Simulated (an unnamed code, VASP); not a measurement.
## Two plane-wave programs on GeH2C

INCAR

```
SYSTEM = GeH2C
ALGO = Normal
DIPOL = 0.5 0.5 0.385
EDIFF = 1E-6
ENCUT = 520
GGA = PE
IDIPOL = 3
ISIF = 2
ISMEAR = 0
IVDW = 12
LASPH = .True.
LCHARG = .True.
LDIPOL = .True.
LELF = .True.
LREAL = .False.
LVACPOTAV = .True.
LVHAR = .True.
LWAVE = .False.
NBANDS = 30
NELM = 100
PREC = Accurate
SIGMA = 0.05
```

Contents of KPOINTS:

```
k-points
0
Gamma
  9 9 1
  0 0 0
```

POSCAR

```
GeH2C
1.0
    3.2525142890      0.0000000000      0.0000000000
   -1.6262571445      2.8167600005      0.0000000000
    0.0000000000      0.0000000000     24.0243773184
C Ge H
2 2 4
Direct
    0.3333333333      0.6666666667      0.2772449295
    0.1666666667      1.3333333333      0.5274986023
    0.6666666667      0.3333333333      0.2516889413
    0.5000000000      1.0000000000      0.5019426140
    0.3333333333      0.6666666667      0.3230963515
    0.6666666667      0.3333333333      0.1873097454
    0.1666666667      1.3333333333      0.5733500243
    0.5000000000      1.0000000000      0.4375634182
```

Input for the unnamed code:

```yaml
crystal:
  lattice:
    - [3.252514289, 0.0, 0.0]
    - [-1.6262571445, 2.8167600005, 0.0]
    - [0.0, 0.0, 24.0243773184]
  atoms:
    - { symbol: C, position: [0.3333333333, 0.6666666667, 0.2772449295] }
    - { symbol: Ge, position: [0.6666666667, 0.3333333333, 0.2516889413] }
    - { symbol: H, position: [0.3333333333, 0.6666666667, 0.3230963515] }
    - { symbol: H, position: [0.6666666667, 0.3333333333, 0.1873097454] }
    - { symbol: C, position: [0.1666666667, 1.3333333333, 0.5274986023] }
    - { symbol: Ge, position: [0.5, 1.0, 0.501942614] }
    - { symbol: H, position: [0.1666666667, 1.3333333333, 0.5733500243] }
    - { symbol: H, position: [0.5, 1.0, 0.4375634182] }
basis:
  ecutwfc: 420
kpoints:
  mp_grid: { grid: [9, 9, 1] }
hamiltonian:
  xc: pbe
  dispersion: d3bj
scf:
  occupations: { method: gaussian, width: 0.05 }
output:
  forces: true
  eigenvalues: true
efield:
  axis: 3
  dipole_correction: true
  ramp_width: 0.04
```

Alike in both runs: task single point; functional PBE; dispersion D3(BJ); k mesh 9 × 9 × 1; occupations gaussian, width 0.05 eV; no spin polarisation.

|  | VASP | unnamed code |
| --- | --- | --- |
| version | VASP 6.6.1 | unnamed code |
| potentials or method | VASP PAW PBE potentials, release 64 (C, Ge_d, H) | scalar-relativistic, plane waves, PAW |
| plane-wave cutoff (eV) | 520 | 420 |
| valence electrons in the cell | 40 | 40 |

|  | VASP | unnamed code | unnamed code less VASP |
| --- | --- | --- | --- |
| gap on the k mesh at the Fermi level (eV) | 1.98 | 1.97 | -0.007 |
| least direct gap on the mesh (eV) | 1.98 | 1.97 | -0.007 |
| rms of the force components (eV/Å) | 0.018 | 0.008 | -0.0100 |

How long it took:

- unnamed code: 9.4 s of wall time on 1 thread of an Intel Xeon 6975P-C (Granite Rapids), started by `dft run input.yaml --threads 1 --pin off --max-ram 3072MiB --backend cpu --events-out ev --progress --plain --runs-dir out`.

Each run was timed once on a shared host, so it is rough. A run may also have computed things that aren't shown. The unnamed code was a development build.
